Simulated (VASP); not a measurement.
# SnPb in VASP: further runs

The runs below take SnPb through single point, with PBE+D3(BJ).

Program: VASP 6.6.1. These are calculated values, not measurements. Logs are shortened: lines on timing, memory, paths and dates and some standing lists are left out, and cuts for length are marked.

## (1) The structure

The cell holds a slab with vacuum, 2 atoms: a = 4.774 Å, b = 4.774 Å, c = 28.000 Å, α = 90.00°, β = 90.00°, γ = 120.00°.

The cell was built by a generator and needn't be a form met in nature.

## (2) Single point, PBE+D3(BJ)

Input file INCAR:

```
PREC = Accurate ; ENCUT = 520
EDIFF = 1E-6 ; ISMEAR = 0
SIGMA = 0.1 ; LREAL = F
LASPH = T ; NELM = 100
ALGO = Fast ; ISIF = 2
LWAVE = F ; LCHARG = F
LDIPOL = T ; IDIPOL = 3
DIPOL = 0.5 0.5 0.500 ; GGA = PE
IVDW = 12 ; NBANDS = 21
```

Input file KPOINTS:

```
Automatic mesh
0
Gamma
  12 12 1
```

Input file POSCAR:

```
SnPb
1.0
    4.7743571389      0.0000000000      0.0000000000
   -2.3871785695      4.1347145691      0.0000000000
    0.0000000000      0.0000000000     28.0000000000
Sn Pb
1 1
Direct
    0.3333333333      0.6666666667      0.5161988400
    0.6666666667      0.3333333333      0.4838011600
```

Potentials or basis: VASP PAW PBE potentials, release 64 (Sn_d, Pb_d).

The run is started by

```bash
$ cat potpaw_PBE.64/Sn_d/POTCAR potpaw_PBE.64/Pb_d/POTCAR > POTCAR
$ mpirun -np 1 vasp_std > vasp.out
```

OUTCAR:

```text
PREC = Accurate
   ENCUT = 520
   EDIFF = 1E-6
   ISMEAR = 0
   LREAL = F
   LASPH = T
   NELM = 100
   ISIF = 2
   GGA = PE
   IVDW = 12
 IVDW          = 12

 ion  position               nearest neighbor table
   1  0.333  0.667  0.516-   2 2.90   2 2.90   2 2.90
   2  0.667  0.333  0.484-   1 2.90   1 2.90   1 2.90

  LATTYP: Found a hexagonal cell.
 ALAT       =     4.7743571389
 C/A-ratio  =     5.8646639088

  Lattice vectors:

 A1 = (   4.7743571389,   0.0000000000,   0.0000000000)
 A2 = (  -2.3871785695,   4.1347145691,   0.0000000000)
 A3 = (   0.0000000000,   0.0000000000,  28.0000000000)

Analysis of symmetry for initial positions (statically):
=====================================================================
 Subroutine PRICEL returns:
 Original cell was already a primitive cell.

 Routine SETGRP: Setting up the symmetry group for a
 hexagonal supercell.

 Subroutine GETGRP returns: Found  6 space group operations
 (whereof  6 operations were pure point group operations)
 out of a pool of 24 trial point group operations.

The static configuration has the point symmetry C_3v.

Analysis of symmetry for dynamics (positions and initial velocities):
=====================================================================
 Subroutine PRICEL returns:
 Original cell was already a primitive cell.

 Routine SETGRP: Setting up the symmetry group for a
 hexagonal supercell.

 Subroutine GETGRP returns: Found  6 space group operations
 (whereof  6 operations were pure point group operations)
 out of a pool of 24 trial point group operations.

The dynamic configuration has the point symmetry C_3v.

 Subroutine INISYM returns: Found  6 space group operations
 (whereof  6 operations are pure point group operations),
 and found     1 'primitive' translations

----------------------------------------------------------------------------------------

                                     Primitive cell

  volume of cell :     552.7369

  direct lattice vectors                    reciprocal lattice vectors
     4.774357139  0.000000000  0.000000000     0.209452282  0.120927332  0.000000000
    -2.387178570  4.134714569  0.000000000     0.000000000  0.241854663  0.000000000
     0.000000000  0.000000000 28.000000000     0.000000000  0.000000000  0.035714286

  length of vectors
     4.774357139  4.774357139 28.000000000     0.241854663  0.241854663  0.035714286
[... 79 lines left out ...]
   IBRION =     -1    ionic relax: 0-MD 1-quasi-New 2-CG
   NFREE  =      0    steps in history (QN), initial steepest desc. (CG)
   ISIF   =      2    stress and relaxation
   ISYM   =      2    0-nonsym 1-usesym 2-fastsym
   POTIM  = 0.5000    time-step for ionic-motion
   TEBEG  =    0.0;   TEEND  =   0.0 temperature during run
   PSTRESS=    0.0 pullay stress
   NELECT =      28.0000    total number of electrons
   NUPDOWN=      -1.0000    fix difference up-down
   EMIN   =  10.00;   EMAX   =-10.00  energy-range for DOS
   EFERMI =   0.00;   METHOD = LEGACY
   ISMEAR =     0;   SIGMA  =   0.10  broadening in eV -4-tet -1-fermi 0-gaus
   EFERMI_NEDOS =   21; number of points for ismear=-14 and -15
   IALGO  =     68    algorithm
   IMIX   =      4    mixing-type and parameters
     AMIX     =   0.40;   BMIX     =  1.00
     AMIX_MAG =   1.60;   BMIX_MAG =  1.00
  volume/ion in A,a.u.               =     276.37      1865.03
  Fermi-wavevector in a.u.,A,eV,Ry     =   0.605742  1.144687  4.992303  0.366924
  Thomas-Fermi vector in A             =   1.659579
   LORBIT       =      0    0 simple, 1 ext, 2 COOP (PROOUT), +10 PAW based schemes
   GGA     = PE    functional components
   LHFCALC =     F    Hartree Fock is set to
   AEXX    =    0.0000 exact exchange contribution
   IVDW    =    12    specifies the selected vdW correction
   LEPSILON=     F    determine dielectric tensor
   LRPA    =     F    only Hartree local field effects (RPA)
 non-spin polarized calculation
 RMM-DIIS sequential band-by-band and
 Gauss-broadening in eV      SIGMA  =   0.10
  energy-cutoff  :      520.00
  volume of cell :      552.74
 maximum number of plane-waves:     14991
 NGX is ok and might be reduce to    36
   NGX = 17   NGY = 17   NGZ =105

 dipolmoment           0.000000      0.000000     -0.000000 electrons x Angstroem

 number of electron      28.0000004 magnetization

 dipolmoment           0.000000      0.000000      0.020558 electrons x Angstroem

 Free energy of the ion-electron system (eV)
  ---------------------------------------------------
  ext. energy  EPLUGINS =         0.00000000
  ---------------------------------------------------
  free energy    TOTEN  =        -6.36341006 eV

  energy without entropy =       -6.36057688  energy(sigma->0) =       -6.36199347

 E-fermi :  -2.9621     XC(G=0):  -1.6363

 val. band max:       -2.9625880548   @ k =   0.3333   0.3333   0.0000
 cond. band min:      -2.5898084169   @ k =   0.3333   0.2500   0.0000
 fundamental gap:      0.3727796378
 Fermi energy:        -2.9620582894

 k-point     1 :       0.0000    0.0000    0.0000
  band No.  band energies     occupation
      1     -24.2024      2.00000
      2     -24.1789      2.00000
      3     -24.1789      2.00000
      4     -24.1131      2.00000
      5     -24.1131      2.00000
      6     -19.6393      2.00000
[... 445 lines left out ...]
     20       2.8089      0.00000
     21       3.0400      0.00000

------------------------ aborting loop because EDIFF is reached ----------------------------------------

 vacuum level on the upper side and lower side of the slab       (xc-potential included)         0.087        -0.098

 Edisp (eV)   -0.31045

 E8    (eV) :    -0.1642

  FORCE on cell =-STRESS in cart. coord.  units (eV):
  Direction    XX          YY          ZZ          XY          YZ          ZX
  --------------------------------------------------------------------------------------
  -------------------------------------------------------------------------------------
  Total      -0.03125    -0.03125    -0.02111     0.00000     0.00000     0.00000
  in kB      -0.09057    -0.09057    -0.06120     0.00000     0.00000     0.00000
  external pressure =       -0.08 kB  Pullay stress =        0.00 kB

 VOLUME and BASIS-vectors are now :
 -----------------------------------------------------------------------------
  energy-cutoff  :      520.00
  volume of cell :      552.74
      direct lattice vectors                 reciprocal lattice vectors
     4.774357139  0.000000000  0.000000000     0.209452282  0.120927332  0.000000000
    -2.387178570  4.134714569  0.000000000     0.000000000  0.241854663  0.000000000
     0.000000000  0.000000000 28.000000000     0.000000000  0.000000000  0.035714286

 POSITION                                       TOTAL-FORCE (eV/Angst)
 -----------------------------------------------------------------------------------
     -0.00000      2.75648     14.45357         0.000000     -0.000000      0.006826
      2.38718      1.37824     13.54643        -0.000000      0.000000     -0.006826
 -----------------------------------------------------------------------------------
    total drift:                               -0.000000      0.000000      0.000152

  FREE ENERGIE OF THE ION-ELECTRON SYSTEM (eV)
  ---------------------------------------------------
  free  energy   TOTEN  =        -6.6738616083 eV

  energy  without entropy=       -6.6710284235  energy(sigma->0) =       -6.67244502

 vacuum level on the upper side and lower side of the slab         1.287         1.099
```

OSZICAR:

```text
N       E                     dE             d eps       ncg     rms          rms(c)
DAV:   1     0.202278007113E+03    0.20228E+03   -0.11296E+04   990   0.936E+02
DAV:   2     0.110977506341E+02   -0.19118E+03   -0.18812E+03   891   0.270E+02
DAV:   3    -0.588270902428E+01   -0.16980E+02   -0.16937E+02   993   0.103E+02
[... 15 lines left out ...]
RMM:  19    -0.636339630676E+01   -0.11540E-04   -0.56672E-07   799   0.496E-03    0.324E-04
RMM:  20    -0.636340486368E+01   -0.85569E-05   -0.40396E-07   790   0.357E-03    0.213E-04
RMM:  21    -0.636340821964E+01   -0.33560E-05   -0.12145E-07   751   0.281E-03    0.118E-04
RMM:  22    -0.636340943834E+01   -0.12187E-05   -0.50754E-08   615   0.197E-03    0.644E-05
RMM:  23    -0.636341006444E+01   -0.62611E-06   -0.29782E-08   580   0.172E-03
   1 F= -.66738616E+01 E0= -.66724450E+01  d E =-.283318E-02
```

It took 5.6 min on 1 thread of Intel Xeon Platinum 8259CL at 2.50GHz (Skylake/Cascade Lake), shared host; peak memory 0.74 GiB.

What came out:

```
Free energy                : -6.6739 eV
Largest force              : 0.007 eV/Å
Band gap on the k mesh     : none (metal or under the smearing width)
Dispersion energy per atom : -0.155 eV
```

Forces on the atoms (eV/Å):
```
Sn   0.000  0.000  0.007
Pb   0.000  0.000 -0.007
```

Levels at points of the mesh, in eV from the Fermi level:
| k point | band 10 | band 11 | band 12 | band 13 | band 14 | band 15 | band 16 | band 17 | band 18 | band 19 |
| --- | --- | --- | --- | --- | --- | --- | --- | --- | --- | --- |
| (0.00, 0.00, 0.00) | -16.59 | -9.77 | -3.92 | -0.05 | -0.03 | -0.03 | 2.00 | 3.38 | 3.38 | 3.93 |
| (0.50, 0.00, 0.00) | -16.57 | -8.49 | -6.42 | -1.25 | -1.02 | 0.59 | 1.55 | 4.47 | 5.34 | 5.47 |

## (3) Single point, PBE+D3(BJ)

This run uses another cell than the first one, of 280.65 Å³/atom, 1.015 times its volume.

Input file INCAR:

```
ALGO = Fast
DIPOL = 0.5 0.5 0.500
EDIFF = 1E-6
ENCUT = 520
GGA = PE
IDIPOL = 3
ISIF = 2
ISMEAR = 0
IVDW = 12
LASPH = True
LCHARG = False
LDIPOL = True
LREAL = False
LWAVE = False
NBANDS = 21
NELM = 100
PREC = Accurate
SIGMA = 0.1
```

Input file KPOINTS:

```
k-points
0
Gamma
  12 12 1
```

Input file POSCAR:

```
SnPb
1.0
    4.8111958550      0.0000000000      0.0000000000
   -2.4055979275      4.1666178330      0.0000000000
    0.0000000000      0.0000000000     28.0000000000
Sn Pb
1 1
Direct
    0.3333333333      0.6666666667      0.5151543108
    0.6666666667      0.3333333333      0.4848456892
```

Potentials or basis: VASP PAW PBE potentials, release 64 (Sn_d, Pb_d).

The run is started by

```bash
$ cat potpaw_PBE.64/Sn_d/POTCAR potpaw_PBE.64/Pb_d/POTCAR > POTCAR
$ mpirun -np 1 vasp_std > vasp.out
```

Wall time 6.4 min (1 thread of Intel Xeon Platinum 8259CL at 2.50GHz (Skylake/Cascade Lake), shared host); peak memory 0.74 GiB.

Results (log left out):

```
Free energy                : -6.6695 eV
Largest force              : 0.105 eV/Å
Band gap on the k mesh     : none (metal or under the smearing width)
Dispersion energy per atom : -0.153 eV
```

Forces on the atoms (eV/Å):
```
Sn   0.000  0.000  0.105
Pb   0.000  0.000 -0.105
```

Levels at points of the mesh, in eV from the Fermi level:
| k point | band 12 | band 13 | band 14 | band 15 | band 16 | band 17 |
| --- | --- | --- | --- | --- | --- | --- |
| (0.00, 0.00, 0.00) | -3.88 | -0.24 | -0.13 | -0.13 | 2.12 | 3.32 |
| (0.50, 0.00, 0.00) | -6.46 | -1.33 | -0.96 | 0.65 | 1.44 | 4.54 |
